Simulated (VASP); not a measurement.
Crystal: Zn2CdSeS2.

```
Zn Cd Se S
1.0
     4.32084    0.00000    0.00000
    -2.16042    3.74196    0.00000
     0.00000    0.00000    7.13201
Zn Cd Se S
2 1 1 2
Direct
  0.33333 0.66667 0.33164
  0.66667 0.33333 0.66836
  0.00000 0.00000 0.00000
  0.00000 0.00000 0.50000
  0.33333 0.66667 0.73805
  0.66667 0.33333 0.26195
```

The cell was built by a generator and needn't be a form met in nature.

```yaml
Program: VASP 6.6.1
Task: relaxation of cell and atoms
Functional: PBE
Potentials_or_basis: VASP PAW PBE potentials, release 64 (Zn, Cd, Se, S)
Cutoff: 520 eV
k_mesh: 4 × 4 × 2
Occupations: gaussian, width 0.15 eV
Spin: no spin polarisation
```

At the start: pressure 3.5 GPa; volume 19.22 Å³/atom.

Q: How do energy, volume and symmetry change on relaxing?

A: Over 24 steps the energy falls by 571.7 meV/atom and the volume is 19.00 Å³/atom (-1.1 %); space group P-3m1 (No. 164, to 0.05 Å).

Step by step:
```
step  energy change (eV)  largest force (eV/Å)  pressure (GPa)  volume (Å³)
   1              0.0000                1.6580            3.50       115.31
   2             -0.4044                1.6141           -1.16       122.44
   3             -0.7303                1.1212           -7.98       138.86
   4             -0.8615                1.0665           -8.27       139.59
   5             -1.2201                0.8424           -8.49       141.67
   6             -1.7216                0.3964           -9.81       145.31
   7             -1.5898                0.7668           -9.66       150.58
   8             -1.8540                0.0169          -10.50       147.17
   9             -2.4721                0.1780           -8.78       138.01
  10             -3.2004                0.6948           -4.16       122.08
  11             10.7632                2.9769           34.15        93.41
  12             -2.8704                0.7393           -1.04       118.94
  13             -3.2621                0.8835           -2.29       118.27
  14             -2.8984                1.8251            7.93       105.44
  15             -3.2690                0.9578           -1.46       116.77
  16             -3.2686                0.9932           -0.93       116.20
  17             -3.3157                0.8544           -0.81       115.57
  18             -3.4062                0.3720           -0.11       113.69
  19             -3.3235                0.6733            3.26       109.99
  20             -3.4202                0.1435            0.65       112.69
  21             -3.4202                0.0753            1.30       112.50
  22             -3.4203                0.1102            1.04       112.60
  23             -3.4302                0.0632           -0.60       114.08
  24             -3.4300                0.0616           -0.10       114.00
```

Final structure:
```
CELL_PARAMETERS angstrom
3.78019 0.00000 0.00000
-1.89010 3.27374 0.00000
0.00000 0.00000 9.21149
ATOMIC_POSITIONS crystal
Zn 0.33333 0.66667 0.32562
Zn 0.66667 0.33333 0.67438
Cd 0.00000 0.00000 0.00000
Se 0.00000 0.00000 0.50000
S 0.33333 0.66667 0.82042
S 0.66667 0.33333 0.17958
```

Caveat: the k mesh is coarse (spacing up to 0.44 Å⁻¹), so the values aren't converged; the relaxation stopped at a loose force limit of 0.08 eV/Å, so its end isn't a converged minimum.

Timing: the PBE cell relaxation behind this (6 atoms in its input) needed 2.3 min (wall time) on one MPI rank of Intel Xeon 6975P-C (Granite Rapids). Command: `mpirun -np 1 vasp_std > vasp.out`. The host was shared with other jobs.
